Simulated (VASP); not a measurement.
The system is Ga2AsN.

```
Ga N As
1.0
    -2.56430   -5.12859    2.56430
     2.56430    2.56430    5.12859
    -5.12859    5.12859    0.00000
Ga N As
8 4 4
Direct
  0.00000 0.00000 0.00000
  0.00000 0.00000 0.50000
  0.50000 0.25000 0.37500
  0.00000 0.50000 0.25000
  0.50000 0.75000 0.12500
  0.50000 0.25000 0.87500
  0.00000 0.50000 0.75000
  0.50000 0.75000 0.62500
  0.12500 0.18750 0.28125
  0.62500 0.43750 0.15625
  0.12500 0.18750 0.78125
  0.62500 0.43750 0.65625
  0.12500 0.68750 0.03125
  0.12500 0.68750 0.53125
  0.62500 0.93750 0.40625
  0.62500 0.93750 0.90625
```

The cell comes from a database or a generator and needn't be the stable form of this composition.

| Quantity | Value |
| --- | --- |
| Program | VASP 6.6.1 |
| Task | relaxation of cell and atoms |
| Functional | PBEsol |
| Potentials or basis | VASP PAW PBE potentials, release 64 (Ga_d, N, As) |
| Cutoff | 600 eV |
| k mesh | 2 × 2 × 2 |
| Occupations | gaussian, width 0.02 eV |
| Spin | no spin polarisation |

At the start: pressure 4.1 GPa; volume 16.86 Å³/atom.

Question: How do energy, volume and symmetry change on relaxing?

Answer: Over 25 steps the energy falls by 413.8 meV/atom and the volume is 16.27 Å³/atom (-3.5 %); space group Cm (No. 8, to 0.05 Å).

Step by step:
| step | energy change (eV) | largest force (eV/Å) | pressure (GPa) | volume (Å³) |
| --- | --- | --- | --- | --- |
| 1 | 0.0000 | 4.9160 | 4.09 | 269.79 |
| 2 | -4.7716 | 1.8468 | -6.74 | 286.95 |
| 3 | -4.9433 | 1.1249 | -8.35 | 291.51 |
| 4 | -6.0562 | 1.9248 | 2.89 | 256.73 |
| 5 | -6.1258 | 1.5312 | 0.18 | 262.84 |
| 6 | -6.4509 | 0.6643 | 1.23 | 258.31 |
| 7 | -6.4518 | 0.6877 | 1.33 | 258.04 |
| 8 | -6.5436 | 0.3677 | -0.56 | 261.98 |
| 9 | -6.5437 | 0.3561 | -0.52 | 261.89 |
| 10 | -6.5746 | 0.2731 | 0.01 | 260.64 |
| 11 | -6.5799 | 0.2234 | 0.32 | 259.92 |
| 12 | -6.5999 | 0.1481 | 0.03 | 260.43 |
| 13 | -6.6005 | 0.1592 | -0.02 | 260.53 |
| 14 | -6.6085 | 0.0768 | -0.08 | 260.61 |
| 15 | -6.6102 | 0.1264 | -0.11 | 260.66 |
| 16 | -6.6137 | 0.0748 | 0.13 | 260.15 |
| 17 | -6.6137 | 0.0803 | 0.16 | 260.09 |
| 18 | -6.6170 | 0.0741 | -0.05 | 260.55 |
| 19 | -6.6173 | 0.0803 | -0.15 | 260.77 |
| 20 | -6.6192 | 0.0351 | 0.04 | 260.23 |
| 21 | -6.6193 | 0.0351 | 0.06 | 260.18 |
| 22 | -6.6199 | 0.0342 | -0.01 | 260.34 |
| 23 | -6.6199 | 0.0347 | -0.01 | 260.34 |
| 24 | -6.6202 | 0.0236 | -0.01 | 260.35 |
| 25 | -6.6202 | 0.0181 | -0.01 | 260.35 |

Final structure:
```yaml
crystal:
  lattice:
    - [-2.52352, -5.04102, 2.50685]
    - [2.56853, 2.57350, 5.16774]
    - [-5.00318, 5.01803, -0.00250]
  atoms:
    - { symbol: Ga, position: [0.04929, 0.06014, 0.01200] }
    - { symbol: Ga, position: [0.04929, 0.06014, 0.51200] }
    - { symbol: Ga, position: [0.47263, 0.27592, 0.36817] }
    - { symbol: Ga, position: [0.95147, 0.45359, 0.23815] }
    - { symbol: Ga, position: [0.52564, 0.69629, 0.13135] }
    - { symbol: Ga, position: [0.47263, 0.27592, 0.86817] }
    - { symbol: Ga, position: [0.95147, 0.45359, 0.73815] }
    - { symbol: Ga, position: [0.52564, 0.69629, 0.63135] }
    - { symbol: N, position: [0.13440, 0.21567, 0.28316] }
    - { symbol: N, position: [0.60925, 0.41143, 0.15239] }
    - { symbol: N, position: [0.13440, 0.21567, 0.78316] }
    - { symbol: N, position: [0.60925, 0.41143, 0.65239] }
    - { symbol: As, position: [0.11844, 0.68961, 0.03010] }
    - { symbol: As, position: [0.11844, 0.68961, 0.53010] }
    - { symbol: As, position: [0.63888, 0.94736, 0.40968] }
    - { symbol: As, position: [0.63888, 0.94736, 0.90968] }
```

Caveat: the k mesh is coarse (spacing up to 0.53 Å⁻¹), so the values aren't converged; the PAW data sets were made with another functional, which shifts forces and pressure a little.

The PBEsol cell relaxation behind this (16 atoms in its input) took 23 min of wall time on 8 MPI ranks of Intel Xeon Platinum 8175M (Skylake/Cascade Lake). Command: `mpirun -np 8 vasp_std > vasp.out`. The host was shared with other jobs, which can slow a run.
